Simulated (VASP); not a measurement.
**Zr2Fe with PBEsol: from relaxation to properties**

What structure does Zr2Fe take at this level, and what are its properties? The steps: magnetic order: ferromagnetic, magnetic order: antiferromagnetic within the cell, magnetic order: antiferromagnetic, q = (0, 0, 1/2), magnetic order: antiferromagnetic, q = (1/2, 1/2, 1/2), magnetic order: antiferromagnetic, q = (1/2, 0, 0), the orders side by side, relaxing cell and atoms (PBEsol), second relaxation, density, ELF and potential (PBEsol), band structure (PBEsol), density of states (PBEsol), zone-centre phonons (PBEsol), electric field gradients (PBEsol) and bands along the symmetry lines (PBEsol), changed input. The start is a cell from a database of measured crystal structures.

Calculated with VASP 6.6.1; PBEsol, spin-polarised from a ferromagnetic start; plane waves and PAW (Zr_sv, Fe), in the first sound run; inputs show where later runs differ.

## Step 1: The structure

It takes space group I4/mcm (No. 140, tetragonal). Conventional cell: a = 6.385 Å, b = 6.385 Å, c = 5.596 Å, α = 90.00°, β = 90.00°, γ = 90.00°. Nearest to Zr lie 4 Fe at 2.75 Å. Fe has 8 Zr at 2.75 Å and 2 Fe at 2.80 Å nearest. Farther neighbours are not listed.

Coordinates:

```xyz
6
Lattice="-3.1925 3.1925 2.7980 3.1925 -3.1925 2.7980 3.1925 3.1925 -2.7980" Properties=species:S:1:pos:R:3 pbc="T T T"
Zr    1.1033    4.2958    0.0000
Zr    2.0892    1.1033    0.0000
Zr    2.0892   -1.1033    2.7980
Zr    1.1033    2.0892    2.7980
Fe    0.0000    0.0000    1.3990
Fe    0.0000    0.0000    4.1970
```

## Step 2: Magnetic order: ferromagnetic

The properties of a magnet depend on its order, so a few collinear patterns are compared first on the cell as listed, beginning with all moments parallel. PBEsol restores the gradient expansion of exchange and is tuned for the cells of solids.

INCAR reads:

```
SYSTEM = Zr2Fe
PREC = Accurate
ENCUT = 400
EDIFF = 1E-06
NELM = 100
ISMEAR = 1
SIGMA = 0.2
LREAL = .FALSE.
ALGO = Normal
GGA = PS
NBANDS = 46
ISPIN = 2
MAGMOM = 0 0 0 0 3 3
LASPH = .TRUE.
LMAXMIX = 4
LORBIT = 11
LWAVE = .FALSE.
LCHARG = .FALSE.
KPAR = 8
ISIF = 2
```

POSCAR reads:

```
Zr2Fe
1.0
   -3.1925000000      3.1925000000      2.7980000000
    3.1925000000     -3.1925000000      2.7980000000
    3.1925000000      3.1925000000     -2.7980000000
Zr Fe
4 2
Direct
    0.6728000000      0.1728000000      0.8456000000
    0.1728000000      0.3272000000      0.5000000000
    0.3272000000      0.8272000000      0.1544000000
    0.8272000000      0.6728000000      0.5000000000
    0.2500000000      0.2500000000      0.0000000000
    0.7500000000      0.7500000000      0.0000000000
```

KPOINTS reads:

```
Automatic mesh
0
Gamma
5 5 5
0 0 0
```

PAW data sets: Zr_sv and Fe (PBE family, release 64).

Command:

```bash
mpirun -np 8 vasp_std
```

The log of the run:

```text
[banner, memory and clock lines left out]
running    8 mpi-ranks, on    1 nodes
 distrk:  each k-point on    1 cores,    8 groups
 distr:  one band on    1 cores,    1 groups

 POSCAR found type information on POSCAR ZrFe
 POSCAR found :  2 types and       6 ions
|                                                                             |
|           W    W    AA    RRRRR   N    N  II  N    N   GGGG   !!!           |
|           W    W   A  A   R    R  NN   N  II  NN   N  G    G  !!!           |
|           W    W  A    A  R    R  N N  N  II  N N  N  G       !!!           |
|           W WW W  AAAAAA  RRRRR   N  N N  II  N  N N  G  GGG   !            |
|           WW  WW  A    A  R   R   N   NN  II  N   NN  G    G                |
|           W    W  A    A  R    R  N    N  II  N    N   GGGG   !!!           |
|                                                                             |
|     For optimal performance we recommend to set                             |
|       NCORE = 2 up to number-of-cores-per-socket                            |
|     NCORE specifies how many cores store one orbital (NPAR=cpu/NCORE).      |
|     This setting can greatly improve the performance of VASP for DFT.       |
|     The default, NCORE=1 might be grossly inefficient on modern             |
|     multi-core architectures or massively parallel machines. Do your        |
|     Unfortunately you need to use the default for GW and RPA                |
|     calculations (for HF NCORE is supported but not extensively tested      |
|     yet).                                                                   |
|                                                                             |

|                                                                             |
|               ----> ADVICE to this user running VASP <----                  |
|                                                                             |
|     You enforced a specific xc type in the INCAR file but a different       |
|     [... a line on the potential file left out ...]
|     I HOPE YOU KNOW WHAT YOU ARE DOING!                                     |
|                                                                             |

 LDA part: xc-table for (Slater+PW92), standard interpolation
 POSCAR, INCAR and KPOINTS ok, starting setup
 FFT: planning ... GRIDC
 FFT: planning ... GRID_SOFT
 FFT: planning ... GRID
 WAVECAR not read
 entering main loop
       N       E                     dE             d eps       ncg     rms          rms(c)
DAV:   1     0.695497188935E+03    0.69550E+03   -0.25493E+04  3312   0.123E+03
DAV:   2     0.134263254123E+02   -0.68207E+03   -0.65601E+03  3496   0.403E+02
DAV:   3    -0.519221497698E+02   -0.65348E+02   -0.60688E+02  5092   0.119E+02
DAV:   4    -0.587793949534E+02   -0.68572E+01   -0.67568E+01  5376   0.348E+01
DAV:   5    -0.592590609228E+02   -0.47967E+00   -0.47935E+00  5250   0.797E+00    0.334E+01
DAV:   6    -0.829022436292E+02   -0.23643E+02   -0.10439E+02  4266   0.917E+01    0.528E+01
DAV:   7    -0.547599865296E+02    0.28142E+02   -0.50125E+01  4888   0.580E+01    0.107E+01
DAV:   8    -0.556374088139E+02   -0.87742E+00   -0.94973E+00  4832   0.124E+01    0.117E+01
DAV:   9    -0.550810559195E+02    0.55635E+00   -0.24377E+00  5230   0.140E+01    0.540E+00
DAV:  10    -0.550292645108E+02    0.51791E-01   -0.13034E-01  4912   0.198E+00    0.401E+00
DAV:  11    -0.549733499451E+02    0.55915E-01   -0.83849E-02  4632   0.244E+00    0.881E-01
DAV:  12    -0.549739995161E+02   -0.64957E-03   -0.14933E-02  5634   0.563E-01    0.280E-01
DAV:  13    -0.549740716452E+02   -0.72129E-04   -0.88762E-04  4354   0.131E-01    0.287E-01
DAV:  14    -0.549740189195E+02    0.52726E-04   -0.31207E-04  4832   0.142E-01    0.118E-01
DAV:  15    -0.549740802181E+02   -0.61299E-04   -0.22025E-04  4752   0.112E-01    0.730E-02
DAV:  16    -0.549741009570E+02   -0.20739E-04   -0.37487E-05  4528   0.298E-02    0.662E-02
DAV:  17    -0.549741420337E+02   -0.41077E-04   -0.43353E-05  4212   0.591E-02    0.597E-02
DAV:  18    -0.549742260106E+02   -0.83977E-04   -0.30524E-04  4634   0.153E-01    0.542E-02
DAV:  19    -0.549742798137E+02   -0.53803E-04   -0.40741E-04  4618   0.168E-01    0.339E-02
DAV:  20    -0.549742966237E+02   -0.16810E-04   -0.12488E-04  4258   0.792E-02    0.201E-02
DAV:  21    -0.549743023968E+02   -0.57731E-05   -0.13130E-04  4330   0.105E-01    0.104E-02
DAV:  22    -0.549743047053E+02   -0.23086E-05   -0.21941E-05  4270   0.220E-02    0.330E-03
DAV:  23    -0.549743049364E+02   -0.23110E-06   -0.12907E-06  2558   0.822E-03
   1 F= -.54974305E+02 E0= -.54972431E+02  d E =-.562033E-02  mag=     0.4808
```

Wall time 46 s (8 MPI ranks of Intel Xeon Platinum 8259CL at 2.50GHz (Skylake/Cascade Lake), shared host); peak memory 2.7 GiB.

The logs omit lines about the potential files and the build; timing stands in the text.

Parts of OUTCAR (step 2):

```text
ion  position               nearest neighbor table
   1  0.673  0.173  0.846-   5 2.75   6 2.75   5 2.75   6 2.75   3 3.12   3 3.13   3 3.13   4 3.34
                             2 3.34   2 3.34   4 3.34   4 3.56   2 3.56   2 3.56   4 3.56
   2  0.173  0.327  0.500-   6 2.75   5 2.75   5 2.75   6 2.75   4 3.12   4 3.13   4 3.13   1 3.34
                             3 3.34   3 3.34   1 3.34   1 3.56   3 3.56   1 3.56   3 3.56
   3  0.327  0.827  0.154-   5 2.75   6 2.75   5 2.75   6 2.75   1 3.12   1 3.13   1 3.13   4 3.34
                             2 3.34   4 3.34   2 3.34   4 3.56   2 3.56   4 3.56   2 3.56
   4  0.827  0.673  0.500-   5 2.75   6 2.75   6 2.75   5 2.75   2 3.12   2 3.13   2 3.13   3 3.34
                             1 3.34   1 3.34   3 3.34   3 3.56   1 3.56   1 3.56   3 3.56
   5  0.250  0.250  0.000-   3 2.75   1 2.75   2 2.75   2 2.75   4 2.75   4 2.75   3 2.75   1 2.75
                             6 2.80   6 2.80
   6  0.750  0.750  0.000-   3 2.75   1 2.75   4 2.75   4 2.75   2 2.75   2 2.75   1 2.75   3 2.75
                             5 2.80   5 2.80

  LATTYP: Found a body centered tetragonal cell.
 ALAT       =     6.3850000000
 C/A-ratio  =     0.8764291308

 Subroutine GETGRP returns: Found 16 space group operations
 (whereof  8 operations were pure point group operations)

The static configuration has the point symmetry C_4h.
 The point group associated with its full space group is D_4h.

 Found     18 irreducible k-points:

   k-points           NKPTS =     18   k-points in BZ     NKDIM =     18   number of bands    NBANDS=     46

   dimension x,y,z NGX =    36 NGY =   36 NGZ =   36
   dimension x,y,z NGXF=    72 NGYF=   72 NGZF=   72

   ENCUT  =  400.0 eV  29.40 Ry    5.42 a.u.   8.66  8.66  8.66*2*pi/ulx,y,z

   NELECT =      64.0000    total number of electrons

 k-points in reciprocal lattice and weights: Automatic mesh
   0.00000000  0.00000000  0.00000000       0.008
   0.20000000  0.00000000 -0.00000000       0.064
   0.40000000  0.00000000 -0.00000000       0.064
   0.20000000  0.20000000 -0.00000000       0.064
   0.40000000  0.20000000 -0.00000000       0.128
  -0.40000000  0.20000000  0.00000000       0.128
  -0.20000000  0.20000000  0.00000000       0.032
   0.40000000  0.40000000 -0.00000000       0.064
  -0.40000000  0.40000000  0.00000000       0.032
[...]
-0.40000000  0.40000000  0.40000000       0.032
  -0.40000000 -0.40000000  0.40000000       0.016

 average (electrostatic) potential at core
       1 -74.9179       2 -74.9179       3 -74.9179       4 -74.9179       5 -40.4527
       6 -40.4527

 E-fermi :   8.1196

 spin component 1
 k-point     1 :       0.0000    0.0000    0.0000
  band No.  band energies     occupation
    ...
     27       7.3273      1.00000
     28       7.3273      1.00000
     29       7.7132      1.00721
     30       7.7132      1.00721
     31       8.0542      0.76081
     32       8.7797     -0.00002
     33       8.7797     -0.00002
     34       8.8191     -0.00000
     35       8.8191     -0.00000
     36       8.8717     -0.00000
    ...

 k-point     2 :       0.2000    0.0000   -0.0000
  band No.  band energies     occupation
    ...
     28       7.3599      1.00000
     29       7.4495      1.00001
     30       7.7810      1.01887
     31       7.9280      1.02016
     32       7.9853      0.94952
     33       8.1731      0.28236
     34       8.1748      0.27580
     35       9.0815     -0.00000
     36       9.1750     -0.00000
     37       9.3191     -0.00000
    ...

 k-point     3 :       0.4000    0.0000   -0.0000
  band No.  band energies     occupation
    ...
     27       6.9115      1.00000
     28       7.0816      1.00000
     29       7.1036      1.00000
     30       7.3115      1.00000
     31       7.6610      1.00278
     32       8.1712      0.28944
     33       8.1895      0.22316
     34       8.4820     -0.01397
     35       8.6771     -0.00029
     36       9.2059     -0.00000
    ...

 k-point     4 :       0.2000    0.2000   -0.0000
  band No.  band energies     occupation
    ...
     28       6.9626      1.00000
     29       7.1545      1.00000
     30       7.4523      1.00001
     31       7.4669      1.00002
     32       7.7086      1.00667
     33       8.2398      0.07943
     34       8.2765      0.01395
     35       9.1840     -0.00000
     36       9.2770     -0.00000
     37       9.3093     -0.00000
    ...

 k-point     5 :       0.4000    0.2000   -0.0000
  band No.  band energies     occupation
    ...
     29       7.1414      1.00000
     30       7.1627      1.00000
     31       7.6730      1.00351
     32       8.0256      0.85301
     33       8.0745      0.68532
     34       8.3873     -0.03375
     35       8.9017     -0.00000
     36       9.1237     -0.00000
     37       9.3717     -0.00000
     38       9.4195     -0.00000
    ...

 k-point     6 :      -0.4000    0.2000    0.0000
  band No.  band energies     occupation
    ...
     28       7.3100      1.00000
     29       7.3945      1.00000
     30       7.5206      1.00010
     31       7.7749      1.01755
     32       7.9241      1.02261
     33       8.3505     -0.03463
     34       8.6375     -0.00077
     35       8.7303     -0.00007
     36       8.8438     -0.00000
     37       9.0500     -0.00000
    ...

  Total       -6.5198696     -6.5198696     -4.3855382      0.0000000     -0.0000000      0.0000000
  in kB      -91.5756438    -91.5756438    -61.5976248      0.0000000     -0.0000000      0.0000000
  external PRESSURE =     -81.5829708 kB  Pullay stress =       0.0000000 kB

  energy-cutoff  :      400.00
  volume of cell :      114.07
      direct lattice vectors                 reciprocal lattice vectors
    -3.192500000  3.192500000  2.798000000     0.000000000  0.156617071  0.178699071
     3.192500000 -3.192500000  2.798000000     0.156617071  0.000000000  0.178699071
     3.192500000  3.192500000 -2.798000000     0.156617071  0.156617071  0.000000000

 POSITION                                       TOTAL-FORCE (eV/Angst)
 -----------------------------------------------------------------------------------
      1.10333      4.29583      0.00000         0.326350      0.326350      0.000000
      2.08917      1.10333      0.00000        -0.326350      0.326350     -0.000000
      2.08917     -1.10333      2.79800        -0.326350     -0.326350     -0.000000
      1.10333      2.08917      2.79800         0.326350     -0.326350      0.000000
      0.00000      0.00000      1.39900        -0.000000      0.000000      0.000000
      0.00000      0.00000      4.19700        -0.000000      0.000000      0.000000
 -----------------------------------------------------------------------------------
    total drift:                                0.000000     -0.000000      0.000000

  FREE ENERGIE OF THE ION-ELECTRON SYSTEM (eV)
  ---------------------------------------------------
  free  energy   TOTEN  =       -54.9743049364 eV

  energy  without entropy=      -54.9686846101  energy(sigma->0) =      -54.97243149

 total charge
# of ion       s       p       d       tot
------------------------------------------
    1        2.229   5.969   1.619   9.817
    2        2.229   5.969   1.619   9.817
    3        2.229   5.969   1.619   9.817
    4        2.229   5.969   1.619   9.817
    5        0.543   0.416   6.341   7.301
    6        0.543   0.416   6.341   7.301
--------------------------------------------------
tot         10.002  24.709  19.158  53.869

 magnetization (x)
# of ion       s       p       d       tot
------------------------------------------
    1       -0.001  -0.001  -0.032  -0.034
    2       -0.001  -0.001  -0.032  -0.034
    3       -0.001  -0.001  -0.032  -0.034
    4       -0.001  -0.001  -0.032  -0.034
    5        0.002   0.001   0.335   0.339
    6        0.002   0.001   0.335   0.339
--------------------------------------------------
tot          0.000  -0.003   0.542   0.540

[... 6 further parts left out ...]
```

The k-mesh is coarse for a metal. The PAW data sets were made with PBE, which is usual practice but a small mismatch for other functionals. At this level the cell is under a tension of 8.2 GPa, so at these settings it is away from equilibrium.

This step gave:

| Property | Result |
| --- | --- |
| SCF cycles | 23 |
| electrons | 64 |
| bands | 46 |
| irreducible k-points | 18 |
| symmetry operations | 16 |
| free energy (TOTEN) | -54.9743 eV |
| energy at zero smearing | -54.9724 eV |
| Fermi energy | 8.120 eV |
| pressure | -8.158 GPa |
| moment of the cell, from the last line of the log | 0.4808 μB |
| metallic | yes |

Spin moment in the PAW sphere by atom:

| atom | spin moment in the PAW sphere (μB) |
| --- | --- |
| Zr1 | -0.034 |
| Zr2 | -0.034 |
| Zr3 | -0.034 |
| Zr4 | -0.034 |
| Fe5 | 0.339 |
| Fe6 | 0.339 |

Force by atom:

| atom | x (eV/Å) | y (eV/Å) | z (eV/Å) | size |
| --- | --- | --- | --- | --- |
| Zr1 | 0.326 | 0.326 | 0.000 | 0.462 |
| Zr2 | -0.326 | 0.326 | 0.000 | 0.462 |
| Zr3 | -0.326 | -0.326 | 0.000 | 0.462 |
| Zr4 | 0.326 | -0.326 | 0.000 | 0.462 |
| Fe5 | 0.000 | 0.000 | 0.000 | 0.000 |
| Fe6 | 0.000 | 0.000 | 0.000 | 0.000 |

The run ends ferromagnetic with a largest moment of 0.34 μB, and the mesh shows no gap.

(Part 1 of 10 ends here.)

[Lines on the potential files, build, host, timing and source positions are cut from VASP's logs without a mark.]

[Logs are printed without paths, hosts, clocks, repeated set-up lines and the standing remarks that a program may print on its own settings, such as how far it seeks lower states.]

[Hosts, paths, dates, database ids (printed as entryN), source tags and the programs' standing remarks are cut or masked in the printed files.]

[A measured line is paired with the nearest computed mode of its activity, which favours agreement.]

[In band tables of VASP the shares of atoms and orbitals are scaled to a sum of 1 inside the atoms' spheres.]
